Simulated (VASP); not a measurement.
# NiMoIrPdW (P3m1) in VASP: single point with PBE

Aim: the single point of NiMoIrPdW with PBE.

Everything below comes from runs of VASP 6.6.1. Logs are shortened: lines on timing, memory, paths and dates and some standing lists are left out, and cuts for length are marked.

### Step 1. The cell of the first run

The structure is trigonal, space group P3m1 (No. 156). Conventional cell: a = 4.147 Å, b = 4.147 Å, c = 5.416 Å, α = 90.00°, β = 90.00°, γ = 120.00°. Ni (site symmetry 3m) has 3 W at 2.40 Å and 3 Ir at 2.71 Å and 3 Pd at 2.82 Å within 3.2 Å. Mo (site symmetry 3m) has 2 W at 2.49 to 2.92 Å and 3 Ir at 2.64 Å and 3 Pd at 2.85 Å and 3 Ni at 3.37 Å within 3.4 Å. Within 3.5 Å of Pd (site symmetry 3m) lie 2 Ir at 2.65 to 2.76 Å and 3 W at 2.76 Å and 3 Ni at 2.82 Å and 3 Mo at 2.85 Å. Ir (site symmetry 3m) has 3 Mo at 2.64 Å and 2 Pd at 2.65 to 2.76 Å and 3 Ni at 2.71 Å and 3 W at 2.77 Å within 3.5 Å. Within 3.2 Å of W (site symmetry 3m) lie 3 Ni at 2.40 Å and 2 Mo at 2.49 to 2.92 Å and 3 Pd at 2.76 Å and 3 Ir at 2.77 Å.

### Step 2. Single point, PBE, collinear spin, ferromagnetic start

POSCAR reads:

```
NiMoIrPdW
1.0
    4.1467000000      0.0000000000      0.0000000000
   -2.0733500000      3.5911500000      0.0000000000
    0.0000000000      0.0000000000      5.4162900000
Ni Mo Pd Ir W
1 1 1 1 1
Direct
    0.0000000000      0.0000000000      0.0222100000
    0.6666700000      0.3333300000      0.4599600000
    0.3333300000      0.6666700000      0.7460100000
    0.3333300000      0.6666700000      0.2564100000
    0.6666700000      0.3333300000      0.9998500000
```

INCAR.step1 reads:

```
ALGO = Normal ; EDIFF = 1E-6
ENCUT = 520 ; GGA = PE
GGA_COMPAT = False ; ISIF = 2
ISMEAR = -1 ; ISPIN = 2
LASPH = True ; LCHARG = True
LMAXMIX = 4 ; LORBIT = 11
LREAL = False ; LWAVE = False
MAGMOM = 1 1 0 0.6 0 ; NBANDS = 40
NEDOS = 2001 ; NELM = 200
PREC = Accurate ; SIGMA = 0.05
```

KPOINTS.step1 reads:

```
k-points
0
Gamma
  5 5 4
```

INCAR.step2 reads:

```
ALGO = Normal ; EDIFF = 1E-6
ENCUT = 520 ; GGA = PE
GGA_COMPAT = False ; ICHARG = 11
ISIF = 2 ; ISMEAR = -5
ISPIN = 2 ; LASPH = True
LCHARG = False ; LMAXMIX = 4
LORBIT = 11 ; LREAL = False
LWAVE = False ; MAGMOM = 1 1 0 0.6 0
NEDOS = 2001 ; NELM = 200
PREC = Accurate ; SIGMA = 0.05
```

KPOINTS.step2 reads:

```
k-points
0
Gamma
  8 8 6
```

Potentials or basis: VASP PAW PBE potentials, release 64 (Ni, Mo_sv, Pd, Ir, W_sv).

Started as:

```sh
cat potpaw_PBE.64/Ni/POTCAR potpaw_PBE.64/Mo_sv/POTCAR potpaw_PBE.64/Pd/POTCAR potpaw_PBE.64/Ir/POTCAR potpaw_PBE.64/W_sv/POTCAR > POTCAR
cp INCAR.step1 INCAR
cp KPOINTS.step1 KPOINTS
mpirun -np 1 vasp_std > vasp.out
cp INCAR.step2 INCAR
cp KPOINTS.step2 KPOINTS
mpirun -np 1 vasp_std > vasp.out
```

OUTCAR:

```text
EDIFF = 1E-6
   ENCUT = 520
   GGA = PE
   ICHARG = 11
   ISIF = 2
   ISMEAR = -5
   ISPIN = 2
   LASPH = True
   LORBIT = 11
   LREAL = False
   NELM = 200
   PREC = Accurate

 ion  position               nearest neighbor table
   1  0.000  0.000  0.022-   5 2.40   5 2.40   5 2.40   4 2.71   4 2.71   4 2.71   3 2.82   3 2.82
                             3 2.82
   2  0.667  0.333  0.460-   5 2.49   4 2.64   4 2.64   4 2.64   3 2.85   3 2.85   3 2.85   5 2.92

   3  0.333  0.667  0.746-   4 2.65   5 2.76   5 2.76   5 2.76   4 2.76   1 2.82   1 2.82   1 2.82
                             2 2.85   2 2.85   2 2.85
   4  0.333  0.667  0.256-   2 2.64   2 2.64   2 2.64   3 2.65   1 2.71   1 2.71   1 2.71   3 2.76
                             5 2.77   5 2.77   5 2.77
   5  0.667  0.333  1.000-   1 2.40   1 2.40   1 2.40   2 2.49   3 2.76   3 2.76   3 2.76   4 2.77
                             4 2.77   4 2.77   2 2.92

  LATTYP: Found a hexagonal cell.
 ALAT       =     4.1467000000
 C/A-ratio  =     1.3061687607

  Lattice vectors:

 A1 = (   4.1467000000,   0.0000000000,   0.0000000000)
 A2 = (  -2.0733500000,   3.5911500000,   0.0000000000)
 A3 = (   0.0000000000,   0.0000000000,   5.4162900000)

Analysis of symmetry for initial positions (statically):
=====================================================================
 Subroutine PRICEL returns:
 Original cell was already a primitive cell.

 Routine SETGRP: Setting up the symmetry group for a
 hexagonal supercell.

 Subroutine GETGRP returns: Found  2 space group operations
 (whereof  2 operations were pure point group operations)
 out of a pool of 24 trial point group operations.

The static configuration has the point symmetry C_1h.

Analysis of symmetry for dynamics (positions and initial velocities):
=====================================================================
 Subroutine PRICEL returns:
 Original cell was already a primitive cell.

 Routine SETGRP: Setting up the symmetry group for a
 hexagonal supercell.

 Subroutine GETGRP returns: Found  2 space group operations
 (whereof  2 operations were pure point group operations)
 out of a pool of 24 trial point group operations.

The dynamic configuration has the point symmetry C_1h.

Analysis of structural, dynamic, and magnetic symmetry:
=====================================================================
 Subroutine PRICEL returns:
 Original cell was already a primitive cell.

 Routine SETGRP: Setting up the symmetry group for a
 hexagonal supercell.

 Subroutine GETGRP returns: Found  2 space group operations
 (whereof  2 operations were pure point group operations)
 out of a pool of 24 trial point group operations.

The overall configuration has the point symmetry C_1h.

 Subroutine INISYM returns: Found  2 space group operations
 (whereof  2 operations are pure point group operations),
 and found     1 'primitive' translations

----------------------------------------------------------------------------------------

                                     Primitive cell

  volume of cell :      80.6563

  direct lattice vectors                    reciprocal lattice vectors
     4.146700000  0.000000000  0.000000000     0.241155618  0.139231166  0.000000000
    -2.073350000  3.591150000  0.000000000     0.000000000  0.278462331  0.000000000
     0.000000000  0.000000000  5.416290000     0.000000000  0.000000000  0.184628223

  length of vectors
     4.146700000  4.146702129  5.416290000     0.278462474  0.278462331  0.184628223

  position of ions in fractional coordinates (direct lattice)
     0.000000000  0.000000000  0.022210000
     0.666670000  0.333330000  0.459960000
     0.333330000  0.666670000  0.746010000
     0.333330000  0.666670000  0.256410000
     0.666670000  0.333330000  0.999850000

  ion indices of the primitive-cell ions
   primitive index   ion index
                 1           1
                 2           2
                 3           3
                 4           4
                 5           5

----------------------------------------------------------------------------------------

 KPOINTS: k-points

Automatic generation of k-mesh.
 Grid dimensions read from file:
 generate k-points for:    8    8    6

 Generating k-lattice:

  Cartesian coordinates                     Fractional coordinates (reciprocal lattice)
     0.030144452  0.017403896  0.000000000     0.125000000 -0.000000000  0.000000000
     0.000000000  0.034807791  0.000000000     0.000000000  0.125000000  0.000000000
     0.000000000  0.000000000  0.030771371     0.000000000  0.000000000  0.166666667

  Length of vectors
     0.034807809  0.034807791  0.030771371

  Shift w.r.t. Gamma in fractional coordinates (k-lattice)
     0.000000000  0.000000000  0.000000000

 TETIRR: Found    576 inequivalent tetrahedra from     2304

 Subroutine IBZKPT returns following result:
 ===========================================

 Found    114 irreducible k-points:

 Following reciprocal coordinates:
            Coordinates               Weight
  0.000000  0.000000  0.000000      1.000000
  0.125000 -0.000000  0.000000      4.000000
 -0.125000  0.125000  0.000000      2.000000
  0.250000 -0.000000  0.000000      4.000000
 -0.250000  0.250000  0.000000      2.000000
  0.375000  0.000000  0.000000      4.000000
[... 16 lines left out ...]
  0.125000 -0.000000  0.166667      4.000000
  0.000000  0.125000  0.166667      4.000000
 [... further k-points ...]
   k-points           NKPTS =    114   k-points in BZ     NKDIM =    114   number of bands    NBANDS=     35
   number of dos      NEDOS =   2001   number of ions     NIONS =      5
   total plane-waves  NPLWV =  40960
   dimension x,y,z NGX =    32 NGY =   32 NGZ =   40
   dimension x,y,z NGXF=    64 NGYF=   64 NGZF=   80
   ions per type =               1   1   1   1   1
   NGX,Y,Z   is equivalent  to a cutoff of  12.83, 12.83, 12.28 a.u.
   NGXF,Y,Z  is equivalent  to a cutoff of  25.66, 25.66, 24.55 a.u.
 SYSTEM =  unknown system
   PREC   = accura    normal or accurate (medium, high low for compatibility)
   ISTART =      0    job   : 0-new  1-cont  2-samecut
   ICHARG =     11    charge: 1-file 2-atom 10-const
   ISPIN  =      2    spin polarized calculation?
   LNONCOLLINEAR =      F non collinear calculations
   LSORBIT =      F    spin-orbit coupling
   LASPH  =      T    aspherical Exc in radial PAW
   ENCUT  =  520.0 eV  38.22 Ry    6.18 a.u.   7.71  7.71 10.07*2*pi/ulx,y,z
   NELM   =    200;   NELMIN=  2; NELMDL=  0     # of ELM steps
   EDIFF  = 0.1E-05   stopping-criterion for ELM
   LREAL  =      F    real-space projection
   EDIFFG = 0.1E-04   stopping-criterion for IOM
   NSW    =      0    number of steps for IOM
   IBRION =     -1    ionic relax: 0-MD 1-quasi-New 2-CG
   NFREE  =      0    steps in history (QN), initial steepest desc. (CG)
   ISIF   =      2    stress and relaxation
   ISYM   =      2    0-nonsym 1-usesym 2-fastsym
   POTIM  = 0.5000    time-step for ionic-motion
   TEBEG  =    0.0;   TEEND  =   0.0 temperature during run
   PSTRESS=    0.0 pullay stress
   NELECT =      57.0000    total number of electrons
   NUPDOWN=      -1.0000    fix difference up-down
   EMIN   =  10.00;   EMAX   =-10.00  energy-range for DOS
   EFERMI =   0.00;   METHOD = LEGACY
   ISMEAR =    -5;   SIGMA  =   0.05  broadening in eV -4-tet -1-fermi 0-gaus
   EFERMI_NEDOS =   21; number of points for ismear=-14 and -15
   IALGO  =     38    algorithm
   IMIX   =      4    mixing-type and parameters
     AMIX     =   0.40;   BMIX     =  1.00
     AMIX_MAG =   1.60;   BMIX_MAG =  1.00
  volume/ion in A,a.u.               =      16.13       108.86
  Fermi-wavevector in a.u.,A,eV,Ry     =   1.458211  2.755620 28.931154  2.126380
  Thomas-Fermi vector in A             =   2.574922
   LORBIT       =     11    0 simple, 1 ext, 2 COOP (PROOUT), +10 PAW based schemes
   GGA     = PE    functional components
   LHFCALC =     F    Hartree Fock is set to
   AEXX    =    0.0000 exact exchange contribution
   IVDW    =     0    specifies the selected vdW correction
   LEPSILON=     F    determine dielectric tensor
   LRPA    =     F    only Hartree local field effects (RPA)
 spin polarized calculation
 Fermi weights with tetrahedron method with Bloechl corrections
  energy-cutoff  :      520.00
  volume of cell :       80.66
 maximum number of plane-waves:      2192

 number of electron      57.0000005 magnetization      -0.0000653

 Free energy of the ion-electron system (eV)
  ---------------------------------------------------
  ext. energy  EPLUGINS =         0.00000000
  ---------------------------------------------------
  free energy    TOTEN  =       -42.56109115 eV

  energy without entropy =      -42.56109115  energy(sigma->0) =      -42.56109115

 E-fermi :   9.1180     XC(G=0): -12.5983

 val. band max:        9.1438518351   @ k =   0.2500   0.5000   0.3333
 cond. band min:       9.0942264903   @ k =   0.5000   0.5000   0.1667
 fundamental gap:     -0.0496253449
 Fermi energy:         9.1180490867

 spin component 1

 k-point     1 :       0.0000    0.0000    0.0000
  band No.  band energies     occupation
      1     -65.1154      1.00000
      2     -51.9362      1.00000
      3     -29.4505      1.00000
      4     -29.3482      1.00000
      5     -29.3482      1.00000
      6     -26.0553      1.00000
[... 901 lines left out ...]
     34      11.7005      0.00000
     35      11.7585      0.00000

 [... further k-points ...]

 spin component 2

 k-point     1 :       0.0000    0.0000    0.0000
  band No.  band energies     occupation
      1     -65.1154      1.00000
      2     -51.9362      1.00000
      3     -29.4505      1.00000
      4     -29.3482      1.00000
      5     -29.3482      1.00000
      6     -26.0554      1.00000
[... 901 lines left out ...]
     34      11.7005      0.00000
     35      11.7584      0.00000

 [... further k-points ...]
[... 5 lines left out ...]
  --------------------------------------------------------------------------------------
  -------------------------------------------------------------------------------------
  Total       -0.2149451     -0.2080660     -0.3857399      0.0059577     -0.0016743      0.0028998
  in kB       -4.2697271     -4.1330785     -7.6624400      0.1183461     -0.0332579      0.0576031
  external PRESSURE =      -5.3550818 kB  Pullay stress =       0.0000000 kB

 VOLUME and BASIS-vectors are now :
 -----------------------------------------------------------------------------
  energy-cutoff  :      520.00
  volume of cell :       80.66
      direct lattice vectors                 reciprocal lattice vectors
     4.146700000  0.000000000  0.000000000     0.241155618  0.139231166  0.000000000
    -2.073350000  3.591150000  0.000000000     0.000000000  0.278462331  0.000000000
     0.000000000  0.000000000  5.416290000     0.000000000  0.000000000  0.184628223

 POSITION                                       TOTAL-FORCE (eV/Angst)
 -----------------------------------------------------------------------------------
      0.00000      0.00000      0.12030        -0.000976      0.000563      0.024573
      2.07337      1.19704      2.49128        -0.003535      0.002041     -0.011729
     -0.00002      2.39411      4.04061        -0.000486      0.000281      0.013328
     -0.00002      2.39411      1.38879         0.001503     -0.000868     -0.017397
      2.07337      1.19704      5.41548         0.003494     -0.002017     -0.008777
 -----------------------------------------------------------------------------------
    total drift:                               -0.000241      0.000102     -0.009848

  FREE ENERGIE OF THE ION-ELECTRON SYSTEM (eV)
  ---------------------------------------------------
  free  energy   TOTEN  =       -42.5610911498 eV

  energy  without entropy=      -42.5610911498  energy(sigma->0) =      -42.56109115

 total charge

# of ion       s       p       d       tot
------------------------------------------
    1        0.530   0.528   8.382   9.440
    2        2.351   6.130   3.881  12.362
    3        0.575   0.587   8.424   9.587
    4        0.748   0.704   6.975   8.427
    5        2.442   6.306   3.330  12.078
--------------------------------------------------
tot          6.646  14.254  30.993  51.894

 magnetization (x)

# of ion       s       p       d       tot
------------------------------------------
    1        0.000   0.000  -0.000  -0.000
    2        0.000   0.000  -0.000  -0.000
    3       -0.000   0.000  -0.000  -0.000
    4        0.000  -0.000   0.000   0.000
    5        0.000   0.000   0.000   0.000
--------------------------------------------------
tot         -0.000   0.000  -0.000  -0.000
```

Wall time 6.3 min (1 thread of Oxide Virtual Turin-like, shared host); peak memory 0.63 GiB.

Results:

```
Net moment                                            : 0.00 μB per cell
Valence electrons inside the program's atomic spheres : Ni 9.44; Mo 12.36; Pd 9.59; Ir 8.43; W 12.08
```

Levels at points of the mesh, in eV from the Fermi level:
Spin up:
| k point | band 24 | band 25 | band 26 | band 27 | band 28 | band 29 | band 30 | band 31 | band 32 | band 33 |
| --- | --- | --- | --- | --- | --- | --- | --- | --- | --- | --- |
| (0.00, 0.00, 0.00) | -1.62 | -1.62 | -1.39 | -1.39 | -0.73 | 0.81 | 0.81 | 2.03 | 2.03 | 2.43 |
| (0.50, 0.00, 0.00) | -1.63 | -1.54 | -1.25 | -0.18 | -0.02 | 0.31 | 0.85 | 1.57 | 1.65 | 2.10 |
| (0.50, 0.50, 0.00) | -1.63 | -1.54 | -1.25 | -0.18 | -0.02 | 0.31 | 0.85 | 1.57 | 1.65 | 2.10 |
| (0.00, 0.00, 0.50) | -1.34 | -1.34 | -0.49 | -0.49 | -0.36 | 0.46 | 0.75 | 0.75 | 1.51 | 1.51 |
| (0.50, 0.00, 0.50) | -1.99 | -1.81 | -1.38 | -0.94 | -0.74 | -0.02 | 0.65 | 0.78 | 1.21 | 1.44 |
| (0.50, 0.50, 0.50) | -1.99 | -1.81 | -1.38 | -0.94 | -0.74 | -0.02 | 0.65 | 0.78 | 1.21 | 1.44 |
Spin down:
| k point | band 24 | band 25 | band 26 | band 27 | band 28 | band 29 | band 30 | band 31 | band 32 | band 33 |
| --- | --- | --- | --- | --- | --- | --- | --- | --- | --- | --- |
| (0.00, 0.00, 0.00) | -1.62 | -1.62 | -1.39 | -1.39 | -0.73 | 0.81 | 0.81 | 2.03 | 2.03 | 2.43 |
| (0.50, 0.00, 0.00) | -1.63 | -1.54 | -1.25 | -0.18 | -0.02 | 0.31 | 0.85 | 1.57 | 1.65 | 2.10 |
| (0.50, 0.50, 0.00) | -1.63 | -1.54 | -1.25 | -0.18 | -0.02 | 0.31 | 0.85 | 1.57 | 1.65 | 2.10 |
| (0.00, 0.00, 0.50) | -1.34 | -1.34 | -0.49 | -0.49 | -0.36 | 0.46 | 0.75 | 0.75 | 1.51 | 1.51 |
| (0.50, 0.00, 0.50) | -1.99 | -1.81 | -1.38 | -0.94 | -0.74 | -0.02 | 0.65 | 0.78 | 1.21 | 1.44 |
| (0.50, 0.50, 0.50) | -1.99 | -1.81 | -1.38 | -0.94 | -0.74 | -0.02 | 0.65 | 0.78 | 1.21 | 1.44 |

Caveat: the moments typed at the start vanished in this run; spin-orbit coupling is left out, which moves the levels of the heavy elements.
